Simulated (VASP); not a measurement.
# PbS2 in VASP: a series of runs

The runs below take PbS2 through single point, with LDA.

Program: VASP 6.6.1. These are calculated values, not measurements. Logs are shortened: lines on timing, memory, paths and dates and some standing lists are left out, and cuts for length are marked.

**1. The cell of the first run**

The cell holds a sheet with vacuum, 3 atoms: a = 3.794 Å, b = 3.794 Å, c = 30.000 Å, α = 90.00°, β = 90.00°, γ = 109.20°.

**2. Single point, LDA**

The input, INCAR:

```
SYSTEM = PbS2
PREC = Accurate
ENCUT = 520
EDIFF = 1E-6
ISMEAR = 0
SIGMA = 0.01
LREAL = .FALSE.
LASPH = .TRUE.
NELM = 80
ALGO = Normal
ISIF = 2
LWAVE = .FALSE.
LCHARG = .TRUE.
LDIPOL = .TRUE.
IDIPOL = 3
DIPOL = 0.5 0.5 0.333
GGA = CA
LELF = .TRUE.
LVHAR = .TRUE.
LVACPOTAV = .TRUE.
NBANDS = 20
```

The input, KPOINTS:

```
regular mesh
0
G
  8 8 1
  0 0 0
```

The input, POSCAR:

```
PbS2
1.0
    3.7772928794      0.3572252363      0.0000000000
   -1.5792803102      3.4498442093      0.0000000000
    0.0000000000      0.0000000000     30.0000000000
Pb S
1 2
Direct
    0.3888838088      0.6111161912      0.3333333333
    0.8888794002      0.6110965424      0.3871394121
    0.3889034576      0.1111205998      0.2795272545
```

Potentials or basis: VASP PAW LDA potentials, release 64 (Pb_d, S).

Command:

```bash
> cat potpaw_LDA.64/Pb_d/POTCAR potpaw_LDA.64/S/POTCAR > POTCAR
> mpirun -np 1 vasp_std > vasp.out
```

OUTCAR:

```text
SYSTEM = PbS2
   PREC = Accurate
   ENCUT = 520
   EDIFF = 1E-6
   ISMEAR = 0
   LREAL = .FALSE.
   LASPH = .TRUE.
   NELM = 80
   ISIF = 2
   GGA = CA

 ion  position               nearest neighbor table
   1  0.389  0.611  0.333-   2 2.49   3 2.49   2 2.49   3 2.49
   2  0.889  0.611  0.387-   1 2.49   1 2.49
   3  0.389  0.111  0.280-   1 2.49   1 2.49

  LATTYP: Found a base centered orthorhombic cell.
 ALAT       =     4.3960251385
 B/A-ratio  =     1.4070069554
 C/A-ratio  =     6.8243467804

  Lattice vectors:

 A1 = (   3.7772928794,   0.3572252363,   0.0000000000)
 A2 = (  -1.5792803102,   3.4498442093,   0.0000000000)
 A3 = (   0.0000000000,   0.0000000000,  30.0000000000)

Analysis of symmetry for initial positions (statically):
=====================================================================
 Subroutine PRICEL returns:
 Original cell was already a primitive cell.

 Routine SETGRP: Setting up the symmetry group for a
 base centered orthorhombic supercell.

 Subroutine GETGRP returns: Found  2 space group operations
 (whereof  1 operations were pure point group operations)
 out of a pool of  8 trial point group operations.

The static configuration has the point symmetry C_1 .
 The point group associated with its full space group is C_2 .

Analysis of symmetry for dynamics (positions and initial velocities):
=====================================================================
 Subroutine PRICEL returns:
 Original cell was already a primitive cell.

 Routine SETGRP: Setting up the symmetry group for a
 base centered orthorhombic supercell.

 Subroutine GETGRP returns: Found  2 space group operations
 (whereof  1 operations were pure point group operations)
 out of a pool of  8 trial point group operations.

The dynamic configuration has the point symmetry C_1 .
 The point group associated with its full space group is C_2 .

 Subroutine INISYM returns: Found  2 space group operations
 (whereof  1 operations are pure point group operations),
 and found     1 'primitive' translations

----------------------------------------------------------------------------------------

                                     Primitive cell

  volume of cell :     407.8569

  direct lattice vectors                    reciprocal lattice vectors
     3.777292879  0.357225236  0.000000000     0.253754002  0.116164289  0.000000000
    -1.579280310  3.449844209  0.000000000    -0.026275776  0.277839556  0.000000000
     0.000000000  0.000000000 30.000000000     0.000000000  0.000000000  0.033333333

  length of vectors
     3.794146988  3.794146988 30.000000000     0.279079264  0.279079264  0.033333333

  position of ions in fractional coordinates (direct lattice)
     0.388883809  0.611116191  0.333333333
     0.888879400  0.611096542  0.387139412
     0.388903458  0.111120600  0.279527255

  ion indices of the primitive-cell ions
   primitive index   ion index
                 1           1
                 2           2
                 3           3

----------------------------------------------------------------------------------------

 KPOINTS: regular mesh

Automatic generation of k-mesh.
 Grid dimensions read from file:
 generate k-points for:    8    8    1

 Generating k-lattice:

  Cartesian coordinates                     Fractional coordinates (reciprocal lattice)
     0.031719250  0.014520536  0.000000000     0.125000000 -0.000000000  0.000000000
    -0.003284472  0.034729945  0.000000000    -0.000000000  0.125000000  0.000000000
     0.000000000  0.000000000  0.033333333     0.000000000  0.000000000  1.000000000

  Length of vectors
     0.034884908  0.034884908  0.033333333

  Shift w.r.t. Gamma in fractional coordinates (k-lattice)
     0.000000000  0.000000000  0.000000000

 Subroutine IBZKPT returns following result:
 ===========================================

 Found     21 irreducible k-points:

 Following reciprocal coordinates:
            Coordinates               Weight
  0.000000  0.000000  0.000000      1.000000
  0.125000 -0.000000  0.000000      4.000000
  0.250000 -0.000000  0.000000      4.000000
  0.375000 -0.000000  0.000000      4.000000
  0.500000 -0.000000  0.000000      2.000000
  0.125000  0.125000  0.000000      2.000000
[... 13 lines left out ...]
 -0.375000  0.375000  0.000000      2.000000
  0.500000  0.500000  0.000000      1.000000
   k-points           NKPTS =     21   k-points in BZ     NKDIM =     21   number of bands    NBANDS=     20
   number of dos      NEDOS =    301   number of ions     NIONS =      3
   total plane-waves  NPLWV = 175616
   dimension x,y,z NGX =    28 NGY =   28 NGZ =  224
   dimension x,y,z NGXF=    56 NGYF=   56 NGZF=  448
   ions per type =               1   2
   NGX,Y,Z   is equivalent  to a cutoff of  12.27, 12.27, 12.41 a.u.
   NGXF,Y,Z  is equivalent  to a cutoff of  24.54, 24.54, 24.83 a.u.
 SYSTEM =  PbS2
   PREC   = accura    normal or accurate (medium, high low for compatibility)
   ISTART =      0    job   : 0-new  1-cont  2-samecut
   ICHARG =      2    charge: 1-file 2-atom 10-const
   ISPIN  =      1    spin polarized calculation?
   LNONCOLLINEAR =      F non collinear calculations
   LSORBIT =      F    spin-orbit coupling
   LASPH  =      T    aspherical Exc in radial PAW
   ENCUT  =  520.0 eV  38.22 Ry    6.18 a.u.   7.05  7.05 55.78*2*pi/ulx,y,z
   NELM   =     80;   NELMIN=  2; NELMDL= -5     # of ELM steps
   EDIFF  = 0.1E-05   stopping-criterion for ELM
   LREAL  =      F    real-space projection
   EDIFFG = 0.1E-04   stopping-criterion for IOM
   NSW    =      0    number of steps for IOM
   IBRION =     -1    ionic relax: 0-MD 1-quasi-New 2-CG
   NFREE  =      0    steps in history (QN), initial steepest desc. (CG)
   ISIF   =      2    stress and relaxation
   ISYM   =      2    0-nonsym 1-usesym 2-fastsym
   POTIM  = 0.5000    time-step for ionic-motion
   TEBEG  =    0.0;   TEEND  =   0.0 temperature during run
   PSTRESS=    0.0 pullay stress
   NELECT =      26.0000    total number of electrons
   NUPDOWN=      -1.0000    fix difference up-down
   EMIN   =  10.00;   EMAX   =-10.00  energy-range for DOS
   EFERMI =   0.00;   METHOD = LEGACY
   ISMEAR =     0;   SIGMA  =   0.01  broadening in eV -4-tet -1-fermi 0-gaus
   EFERMI_NEDOS =   21; number of points for ismear=-14 and -15
   IALGO  =     38    algorithm
   IMIX   =      4    mixing-type and parameters
     AMIX     =   0.40;   BMIX     =  1.00
     AMIX_MAG =   1.60;   BMIX_MAG =  1.00
  volume/ion in A,a.u.               =     135.95       917.45
  Fermi-wavevector in a.u.,A,eV,Ry     =   0.653978  1.235840  5.819043  0.427688
  Thomas-Fermi vector in A             =   1.724390
   LORBIT       =      0    0 simple, 1 ext, 2 COOP (PROOUT), +10 PAW based schemes
   GGA     = CA    functional components
   LHFCALC =     F    Hartree Fock is set to
   AEXX    =    0.0000 exact exchange contribution
   IVDW    =     0    specifies the selected vdW correction
   LEPSILON=     F    determine dielectric tensor
   LRPA    =     F    only Hartree local field effects (RPA)
 non-spin polarized calculation
 Gauss-broadening in eV      SIGMA  =   0.01
  energy-cutoff  :      520.00
  volume of cell :      407.86
 maximum number of plane-waves:     11066
   NGX = 15   NGY = 15   NGZ =111

 dipolmoment           0.000000      0.000000     -0.000006 electrons x Angstroem

 number of electron      25.9999999 magnetization

 dipolmoment           0.000000      0.000000      0.000001 electrons x Angstroem

 Free energy of the ion-electron system (eV)
  ---------------------------------------------------
  ext. energy  EPLUGINS =         0.00000000
  ---------------------------------------------------
  free energy    TOTEN  =       -13.06491448 eV

  energy without entropy =      -13.06491448  energy(sigma->0) =      -13.06491448

 E-fermi :  -4.4555     XC(G=0):  -2.2357

 val. band max:       -4.5107215774   @ k =   0.0000   0.0000   0.0000
 cond. band min:      -3.5697518083   @ k =   0.0000   0.0000   0.0000
 fundamental gap:      0.9409697692
 Fermi energy:        -4.4554700398

 k-point     1 :       0.0000    0.0000    0.0000
  band No.  band energies     occupation
      1     -21.3001      2.00000
      2     -21.1480      2.00000
      3     -21.0838      2.00000
      4     -21.0676      2.00000
      5     -21.0103      2.00000
      6     -17.9287      2.00000
[... 12 lines left out ...]
     19       1.8694      0.00000
     20       2.1634      0.00000

 k-point     2 :       0.1250   -0.0000    0.0000
  band No.  band energies     occupation
      1     -21.2946      2.00000
      2     -21.1629      2.00000
      3     -21.0922      2.00000
      4     -21.0614      2.00000
      5     -21.0057      2.00000
      6     -17.7978      2.00000
[... 12 lines left out ...]
     19       1.9539      0.00000
     20       2.1902      0.00000

 k-point     3 :       0.2500   -0.0000    0.0000
  band No.  band energies     occupation
      1     -21.2953      2.00000
      2     -21.1971      2.00000
      3     -21.1002      2.00000
      4     -21.0480      2.00000
      5     -20.9911      2.00000
      6     -17.4390      2.00000
[... 12 lines left out ...]
     19       2.3737      0.00000
     20       2.7012      0.00000

 k-point     4 :       0.3750   -0.0000    0.0000
  band No.  band energies     occupation
      1     -21.3200      2.00000
      2     -21.2160      2.00000
      3     -21.1026      2.00000
      4     -21.0381      2.00000
      5     -20.9678      2.00000
      6     -16.9823      2.00000
[... 360 lines left out ...]
 k-point    20 :      -0.3750    0.3750    0.0000
  band No.  band energies     occupation
      1     -21.3798      2.00000
      2     -21.1951      2.00000
      3     -21.0658      2.00000
      4     -21.0264      2.00000
      5     -20.9790      2.00000
      6     -16.3942      2.00000
[... 12 lines left out ...]
     19       3.6219      0.00000
     20       3.6373      0.00000

 k-point    21 :       0.5000    0.5000    0.0000
  band No.  band energies     occupation
      1     -21.4023      2.00000
      2     -21.2091      2.00000
      3     -21.0747      2.00000
      4     -20.9925      2.00000
      5     -20.9692      2.00000
      6     -15.9114      2.00000
[... 12 lines left out ...]
     19       4.1264      0.00000
     20       4.1335      0.00000

------------------------ aborting loop because EDIFF is reached ----------------------------------------

 vacuum level on the upper side and lower side of the slab       (xc-potential included)        -0.197        -0.197

  FORCE on cell =-STRESS in cart. coord.  units (eV):
  Direction    XX          YY          ZZ          XY          YZ          ZX
  --------------------------------------------------------------------------------------
  -------------------------------------------------------------------------------------
  Total       -0.0469449     -0.0395940     -0.0624530      0.0063660      0.0000421      0.0000243
  in kB       -0.1844128     -0.1555365     -0.2453331      0.0250076      0.0001655      0.0000954
  external PRESSURE =      -0.1950942 kB  Pullay stress =       0.0000000 kB

 VOLUME and BASIS-vectors are now :
 -----------------------------------------------------------------------------
  energy-cutoff  :      520.00
  volume of cell :      407.86
      direct lattice vectors                 reciprocal lattice vectors
     3.777292879  0.357225236  0.000000000     0.253754002  0.116164289  0.000000000
    -1.579280310  3.449844209  0.000000000    -0.026275776  0.277839556  0.000000000
     0.000000000  0.000000000 30.000000000     0.000000000  0.000000000  0.033333333

 POSITION                                       TOTAL-FORCE (eV/Angst)
 -----------------------------------------------------------------------------------
      0.50380      2.24717     10.00000         0.000175     -0.000101      0.000000
      2.39247      2.42572     11.61418        -0.000075      0.000072     -0.010998
      1.29351      0.52227      8.38582        -0.000100      0.000029      0.010998
 -----------------------------------------------------------------------------------
    total drift:                               -0.000193      0.000113      0.000034

  FREE ENERGIE OF THE ION-ELECTRON SYSTEM (eV)
  ---------------------------------------------------
  free  energy   TOTEN  =       -13.0649144794 eV

  energy  without entropy=      -13.0649144794  energy(sigma->0) =      -13.06491448

 vacuum level on the upper side and lower side of the slab         1.897         1.897
```

Wall time 3.3 min (1 thread of Intel Xeon 6975P-C (Granite Rapids), shared host); peak memory 0.42 GiB.

Results:

- Free energy: -13.0649 eV
- Largest force: 0.011 eV/Å
- Band gap on the k mesh: 0.94 eV, direct
- Ionisation potential of the upper face: 6.41 eV

Forces in eV/Å, atoms in the order of the input:
```
Pb   0.000  0.000  0.000
S    0.000  0.000 -0.011
S    0.000  0.000  0.011
```

Levels at points of the mesh, in eV from the valence-band top:
```tsv
k point	band 11	band 12	band 13	band 14	band 15	band 16
(0.00, 0.00, 0.00)	-1.40	-0.10	0.00	0.94	3.18	5.78
(0.50, 0.00, 0.00)	-1.91	-1.08	-0.25	1.06	3.77	5.01
(0.50, 0.50, 0.00)	-1.79	-1.51	-1.03	1.38	3.20	4.39
```

Caveat: spin-orbit coupling is left out, which moves the levels of the heavy elements.

**3. Single point, LDA**

The input, INCAR:

```
  PREC = Accurate
  ENCUT = 520
  EDIFF = 1E-6
  ISMEAR = 0
  SIGMA = 0.01
  LREAL = F
  LASPH = T
  NELM = 60
  ALGO = Normal
  ISIF = 2
  LWAVE = F
  LCHARG = T
  LDIPOL = T
  IDIPOL = 3
  DIPOL = 0.5 0.5 0.333
  LELF = T
  LVHAR = T
  LVACPOTAV = T
  NBANDS = 20
```

The input, KPOINTS:

```
Automatic mesh
0
Gamma
  8 8 1
```

The input, POSCAR:

```
PbS2
1.0
    3.7768924697      0.3575756504      0.0000000000
   -1.5787766378      3.4496726513      0.0000000000
    0.0000000000      0.0000000000     30.0000000000
Pb S
1 2
Direct
    0.3888707647      0.6111292353      0.3333333333
    0.8888675494      0.6110716476      0.3871450318
    0.3889283524      0.1111324506      0.2795216348
```

Potentials or basis: VASP PAW LDA potentials, release 64 (Pb_d, S).

Command:

```bash
> cat potpaw_LDA.64/Pb_d/POTCAR potpaw_LDA.64/S/POTCAR > POTCAR
> mpirun -np 1 vasp_std > vasp.out
```

It took 3.4 min on 1 thread of Intel Xeon 6975P-C (Granite Rapids), shared host; peak memory 0.43 GiB.

Results (log left out):

- Free energy: -13.0649 eV
- Largest force: 0.012 eV/Å
- Band gap on the k mesh: 0.94 eV, direct
- Ionisation potential of the upper face: 6.41 eV

Forces on the atoms (eV/Å):
```
Pb   0.001  0.000  0.000
S    0.000  0.000 -0.012
S    0.000  0.000  0.012
```

Levels at points of the mesh, in eV from the valence-band top:
```tsv
k point	band 11	band 12	band 13	band 14	band 15	band 16
(0.00, 0.00, 0.00)	-1.40	-0.09	0.00	0.94	3.18	5.78
(0.50, 0.00, 0.00)	-1.91	-1.08	-0.25	1.06	3.77	5.01
(0.50, 0.50, 0.00)	-1.79	-1.51	-1.03	1.38	3.20	4.39
```

Caveat: spin-orbit coupling is left out, which moves the levels of the heavy elements.
